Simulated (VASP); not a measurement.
Given:

```
CELL_PARAMETERS angstrom
      2.46636     0.00000     0.00000
     -1.23318     2.13593     0.00000
      0.00000     0.00000     8.07448
ATOMIC_POSITIONS crystal
  Co 0.00000 0.00000 0.00000
  Co 0.00000 0.00000 0.50000
  Co 0.33333 0.66667 0.25000
  Co 0.66667 0.33333 0.75000
```

Computed with PBE GGA, VASP's PBE PAW potentials (set 64) (plane waves; VASP). Numerical set-up: 300 eV cut-off, 14×14×4 Γ-centred mesh, Fermi-Dirac smearing of 0.10 eV, potentials Co.

At this cut-off the stress carries a Pulay error, which pulls relaxed volumes low. The run has a spin-polarised start.

Task: What does the run give for the cell moment, energy per atom (σ→0), pressure, band gap (on the k-mesh) with the smallest direct gap where there is one?

Result: 
```
Quantity                                                    Result
------------------------  ----------------------------------------
band gap (on the k-mesh)  none (metal, semimetal or under 0.01 eV)
cell moment                                                6.40 μB
energy per atom (σ→0)                               -7.035 eV/atom
pressure                                                  3.96 GPa
```

Task: Give the moment on each site (PAW-sphere projection).

Result: 
```csv
site,moment (μB)
Co1,1.61
Co2,1.61
Co3,1.62
Co4,1.62
```

Total energies compare only between runs with the same potentials, cut-off and functional.

The structure comes from a computed database's Co entry; how it stands against other phases isn't given here. The cell was not relaxed at this level.
